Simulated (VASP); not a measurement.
# Ni3BPt (Pm-3m) in VASP: single point with r2SCAN

Aim: the single point of Ni3BPt with r2SCAN.

Program: VASP 6.6.1. These are calculated values, not measurements. Logs are shortened: lines on timing, memory, paths and dates and some standing lists are left out, and cuts for length are marked.

## (1) The cell of the first run

Symmetry: Pm-3m, No. 221, cubic system. Conventional cell: a = 3.840 Å, b = 3.840 Å, c = 3.840 Å, α = 90.00°, β = 90.00°, γ = 90.00°. Within 3.6 Å of Pt (site symmetry m-3m) lie 12 Ni at 2.72 Å and 8 B at 3.33 Å. Within 2.5 Å of B (site symmetry m-3m) lie 6 Ni at 1.92 Å. Ni (site symmetry 4/mmm) has 2 B at 1.92 Å within 2.5 Å.

## (2) Single point, r2SCAN, collinear spin, ferromagnetic start

Input file POSCAR:

```
Ni3BPt
1.0
    3.8400389662      0.0000000000      0.0000000000
    0.0000000000      3.8400389662      0.0000000000
    0.0000000000      0.0000000000      3.8400389662
Pt B Ni
1 1 3
Direct
    0.0000000000      0.0000000000      0.0000000000
    0.5000000000      0.5000000000      0.5000000000
    0.5000000000      0.5000000000      0.0000000000
    0.5000000000      0.0000000000      0.5000000000
    0.0000000000      0.5000000000      0.5000000000
```

Input file INCAR.step1:

```
ALGO = Normal ; EDIFF = 1E-4
ENCUT = 520 ; GGA = PE
ISMEAR = 0 ; ISPIN = 2
LASPH = True ; LCHARG = False
LMAXMIX = 4 ; LREAL = False
LWAVE = True ; MAGMOM = 0 0 2.5 2.5 2.5
NBANDS = 34 ; NELM = 150
PREC = Accurate ; SIGMA = 0.1
```

Input file INCAR.step2:

```
ALGO = Normal ; EDIFF = 1E-7
ENCUT = 520 ; ISIF = 2
ISMEAR = 0 ; ISPIN = 2
ISTART = 1 ; LASPH = True
LCHARG = False ; LMAXMIX = 4
LMIXTAU = True ; LORBIT = 11
LREAL = False ; LWAVE = False
MAGMOM = 0 0 2.5 2.5 2.5 ; METAGGA = R2SCAN
NBANDS = 34 ; NELM = 150
PREC = Accurate ; SIGMA = 0.1
```

Input file KPOINTS:

```
k-points
0
Gamma
  10 10 10
```

Potentials or basis: VASP PAW PBE potentials, release 64 (Pt, B, Ni).

Launch:

```
$ cat potpaw_PBE.64/Pt/POTCAR potpaw_PBE.64/B/POTCAR potpaw_PBE.64/Ni/POTCAR > POTCAR
$ cp INCAR.step1 INCAR
$ mpirun -np 1 vasp_std > vasp.out
$ cp INCAR.step2 INCAR
$ mpirun -np 1 vasp_std > vasp.out
```

OUTCAR:

```text
EDIFF = 1E-7
   ENCUT = 520
   ISIF = 2
   ISMEAR = 0
   ISPIN = 2
   ISTART = 1
   LASPH = True
   LORBIT = 11
   LREAL = False
   METAGGA = R2SCAN
   NELM = 150
   PREC = Accurate

 ion  position               nearest neighbor table
   1  0.000  0.000  0.000-   3 2.72   4 2.72   5 2.72   4 2.72   5 2.72   3 2.72   5 2.72   5 2.72
                             3 2.72   4 2.72   4 2.72   3 2.72
   2  0.500  0.500  0.500-   3 1.92   4 1.92   5 1.92   3 1.92   4 1.92   5 1.92
   3  0.500  0.500  0.000-   2 1.92   2 1.92   4 2.72   5 2.72   1 2.72   4 2.72   5 2.72   1 2.72
                             4 2.72   4 2.72   1 2.72   5 2.72   5 2.72   1 2.72
   4  0.500  0.000  0.500-   2 1.92   2 1.92   3 2.72   5 2.72   1 2.72   3 2.72   1 2.72   3 2.72
                             5 2.72   3 2.72   1 2.72   5 2.72   1 2.72   5 2.72
   5  0.000  0.500  0.500-   2 1.92   2 1.92   3 2.72   4 2.72   1 2.72   3 2.72   1 2.72   4 2.72
                             1 2.72   1 2.72   3 2.72   4 2.72   3 2.72   4 2.72

  LATTYP: Found a simple cubic cell.
 ALAT       =     3.8400389662

  Lattice vectors:

 A1 = (   3.8400389662,   0.0000000000,   0.0000000000)
 A2 = (   0.0000000000,   3.8400389662,   0.0000000000)
 A3 = (   0.0000000000,   0.0000000000,   3.8400389662)

Analysis of symmetry for initial positions (statically):
=====================================================================
 Subroutine PRICEL returns:
 Original cell was already a primitive cell.

 Routine SETGRP: Setting up the symmetry group for a
 simple cubic supercell.

 Subroutine GETGRP returns: Found 48 space group operations
 (whereof 48 operations were pure point group operations)
 out of a pool of 48 trial point group operations.

The static configuration has the point symmetry O_h .

Analysis of symmetry for dynamics (positions and initial velocities):
=====================================================================
 Subroutine PRICEL returns:
 Original cell was already a primitive cell.

 Routine SETGRP: Setting up the symmetry group for a
 simple cubic supercell.

 Subroutine GETGRP returns: Found 48 space group operations
 (whereof 48 operations were pure point group operations)
 out of a pool of 48 trial point group operations.

The dynamic configuration has the point symmetry O_h .

Analysis of structural, dynamic, and magnetic symmetry:
=====================================================================
 Subroutine PRICEL returns:
 Original cell was already a primitive cell.

 Routine SETGRP: Setting up the symmetry group for a
 simple cubic supercell.

 Subroutine GETGRP returns: Found 48 space group operations
 (whereof 48 operations were pure point group operations)
 out of a pool of 48 trial point group operations.

The overall configuration has the point symmetry O_h .

 Subroutine INISYM returns: Found 48 space group operations
 (whereof 48 operations are pure point group operations),
 and found     1 'primitive' translations

----------------------------------------------------------------------------------------

                                     Primitive cell

  volume of cell :      56.6248

  direct lattice vectors                    reciprocal lattice vectors
     3.840038966  0.000000000  0.000000000     0.260414024  0.000000000  0.000000000
     0.000000000  3.840038966  0.000000000     0.000000000  0.260414024  0.000000000
     0.000000000  0.000000000  3.840038966     0.000000000  0.000000000  0.260414024

  length of vectors
     3.840038966  3.840038966  3.840038966     0.260414024  0.260414024  0.260414024

  position of ions in fractional coordinates (direct lattice)
     0.000000000  0.000000000  0.000000000
     0.500000000  0.500000000  0.500000000
     0.500000000  0.500000000  0.000000000
     0.500000000  0.000000000  0.500000000
     0.000000000  0.500000000  0.500000000

  ion indices of the primitive-cell ions
   primitive index   ion index
                 1           1
                 2           2
                 3           3
                 4           4
                 5           5

----------------------------------------------------------------------------------------

[... 31 lines left out ...]
  0.500000  0.000000  0.000000      3.000000
[... 16 lines left out ...]
  0.200000  0.100000  0.100000     24.000000
  0.300000  0.100000  0.100000     24.000000
 [... further k-points ...]
   k-points           NKPTS =     56   k-points in BZ     NKDIM =     56   number of bands    NBANDS=     34
   number of dos      NEDOS =    301   number of ions     NIONS =      5
   total plane-waves  NPLWV =  27000
   dimension x,y,z NGX =    30 NGY =   30 NGZ =   30
   dimension x,y,z NGXF=    60 NGYF=   60 NGZF=   60
   ions per type =               1   1   3
   NGX,Y,Z   is equivalent  to a cutoff of  12.99, 12.99, 12.99 a.u.
   NGXF,Y,Z  is equivalent  to a cutoff of  25.98, 25.98, 25.98 a.u.
 SYSTEM =  unknown system
   PREC   = accura    normal or accurate (medium, high low for compatibility)
   ISTART =      1    job   : 0-new  1-cont  2-samecut
   ICHARG =      0    charge: 1-file 2-atom 10-const
   ISPIN  =      2    spin polarized calculation?
   LNONCOLLINEAR =      F non collinear calculations
   LSORBIT =      F    spin-orbit coupling
   LASPH  =      T    aspherical Exc in radial PAW
   ENCUT  =  520.0 eV  38.22 Ry    6.18 a.u.   7.14  7.14  7.14*2*pi/ulx,y,z
   NELM   =    150;   NELMIN=  2; NELMDL=  0     # of ELM steps
   EDIFF  = 0.1E-06   stopping-criterion for ELM
   LREAL  =      F    real-space projection
   EDIFFG = 0.1E-05   stopping-criterion for IOM
   NSW    =      0    number of steps for IOM
   IBRION =     -1    ionic relax: 0-MD 1-quasi-New 2-CG
   NFREE  =      0    steps in history (QN), initial steepest desc. (CG)
   ISIF   =      2    stress and relaxation
   ISYM   =      2    0-nonsym 1-usesym 2-fastsym
   POTIM  = 0.5000    time-step for ionic-motion
   TEBEG  =    0.0;   TEEND  =   0.0 temperature during run
   PSTRESS=    0.0 pullay stress
   NELECT =      43.0000    total number of electrons
   NUPDOWN=      -1.0000    fix difference up-down
   EMIN   =  10.00;   EMAX   =-10.00  energy-range for DOS
   EFERMI =   0.00;   METHOD = LEGACY
   ISMEAR =     0;   SIGMA  =   0.10  broadening in eV -4-tet -1-fermi 0-gaus
   EFERMI_NEDOS =   21; number of points for ismear=-14 and -15
   IALGO  =     38    algorithm
   IMIX   =      4    mixing-type and parameters
     AMIX     =   0.40;   BMIX     =  1.00
     AMIX_MAG =   1.60;   BMIX_MAG =  1.00
  volume/ion in A,a.u.               =      11.32        76.42
  Fermi-wavevector in a.u.,A,eV,Ry     =   1.493581  2.822458 30.351648  2.230783
  Thomas-Fermi vector in A             =   2.605963
   LORBIT       =     11    0 simple, 1 ext, 2 COOP (PROOUT), +10 PAW based schemes
   METAGGA = R2SCAN    functional components
   LHFCALC =     F    Hartree Fock is set to
   AEXX    =    0.0000 exact exchange contribution
   IVDW    =     0    specifies the selected vdW correction
   LEPSILON=     F    determine dielectric tensor
   LRPA    =     F    only Hartree local field effects (RPA)
 spin polarized calculation
 Gauss-broadening in eV      SIGMA  =   0.10
  energy-cutoff  :      520.00
  volume of cell :       56.62
 maximum number of plane-waves:      1568
 NGX is ok and might be reduce to    30
   NGX = 15   NGY = 15   NGZ = 15

 number of electron      43.0000041 magnetization       0.0207378

 Free energy of the ion-electron system (eV)
  ---------------------------------------------------
  ext. energy  EPLUGINS =         0.00000000
  ---------------------------------------------------
  free energy    TOTEN  =       -94.44088667 eV

  energy without entropy =      -94.41339413  energy(sigma->0) =      -94.42714040

 E-fermi :   8.6143     XC(G=0): -13.9347

 val. band max:        8.6132101564   @ k =   0.4000   0.3000   0.1000
 cond. band min:       8.6144319764   @ k =   0.3000   0.2000   0.2000
 fundamental gap:      0.0012218201
 Fermi energy:         8.6143156159

 spin component 1

 k-point     1 :       0.0000    0.0000    0.0000
  band No.  band energies     occupation
      1      -2.7508      1.00000
      2       2.6180      1.00000
      3       3.8178      1.00000
      4       3.8178      1.00000
      5       4.4223      1.00000
      6       4.4223      1.00000
[... 853 lines left out ...]
     32      21.3266      0.00000
     33      21.5449      0.00000

 [... further k-points ...]

 spin component 2

 k-point     1 :       0.0000    0.0000    0.0000
  band No.  band energies     occupation
      1      -2.7511      1.00000
      2       2.6205      1.00000
      3       3.8204      1.00000
      4       3.8204      1.00000
      5       4.4279      1.00000
      6       4.4279      1.00000
[... 853 lines left out ...]
     32      21.3283      0.00000
     33      21.5460      0.00000

 [... further k-points ...]

 [bands above 33 left out]

------------------------ aborting loop because EDIFF is reached ----------------------------------------

  FORCE on cell =-STRESS in cart. coord.  units (eV):
  Direction    XX          YY          ZZ          XY          YZ          ZX
  --------------------------------------------------------------------------------------
  -------------------------------------------------------------------------------------
  Total       -2.0017950     -2.0017950     -2.0017950      0.0000000     -0.0000000     -0.0000000
  in kB      -56.6400064    -56.6400064    -56.6400064      0.0000000     -0.0000000     -0.0000000
  external PRESSURE =     -56.6400064 kB  Pullay stress =       0.0000000 kB

 VOLUME and BASIS-vectors are now :
 -----------------------------------------------------------------------------
  energy-cutoff  :      520.00
  volume of cell :       56.62
      direct lattice vectors                 reciprocal lattice vectors
     3.840038966  0.000000000  0.000000000     0.260414024  0.000000000  0.000000000
     0.000000000  3.840038966  0.000000000     0.000000000  0.260414024  0.000000000
     0.000000000  0.000000000  3.840038966     0.000000000  0.000000000  0.260414024

 POSITION                                       TOTAL-FORCE (eV/Angst)
 -----------------------------------------------------------------------------------
      0.00000      0.00000      0.00000         0.000000      0.000000      0.000000
      1.92002      1.92002      1.92002         0.000000      0.000000      0.000000
      1.92002      1.92002      0.00000         0.000000      0.000000      0.000000
      1.92002      0.00000      1.92002         0.000000      0.000000      0.000000
      0.00000      1.92002      1.92002         0.000000      0.000000      0.000000
 -----------------------------------------------------------------------------------
    total drift:                                0.000000      0.000000     -0.000000

  FREE ENERGIE OF THE ION-ELECTRON SYSTEM (eV)
  ---------------------------------------------------
  free  energy   TOTEN  =       -94.4408866675 eV

  energy  without entropy=      -94.4133941334  energy(sigma->0) =      -94.42714040

 total charge

# of ion       s       p       d       tot
------------------------------------------
    1        0.638   0.465   8.062   9.165
    2        0.810   1.183   0.000   1.993
    3        0.471   0.565   8.421   9.458
    4        0.471   0.565   8.421   9.458
    5        0.471   0.565   8.421   9.458
--------------------------------------------------
tot          2.861   3.343  33.326  39.531

 magnetization (x)

# of ion       s       p       d       tot
------------------------------------------
    1       -0.000  -0.000   0.005   0.005
    2        0.000  -0.000   0.000  -0.000
    3        0.000  -0.000   0.006   0.006
    4        0.000  -0.000   0.006   0.006
    5        0.000  -0.000   0.006   0.006
--------------------------------------------------
tot          0.000  -0.001   0.022   0.021
```

It took 8.8 min on 1 thread of AMD EPYC 9R45 (Zen 5), shared host; peak memory 0.29 GiB.

Results:

```yaml
Free_energy: -94.4409 eV
Pressure: -5.7 GPa
Net_moment: 0.02 μB per cell
Valence_electrons_inside_the_program's_atomic_spheres: Pt 9.16; B 1.99; Ni 9.46
```

Caveat: the cell stands under tension; the moments typed at the start vanished in this run; the PAW data sets were made with another functional, which shifts forces and pressure a little; spin-orbit coupling is left out, which moves the levels of the heavy elements.
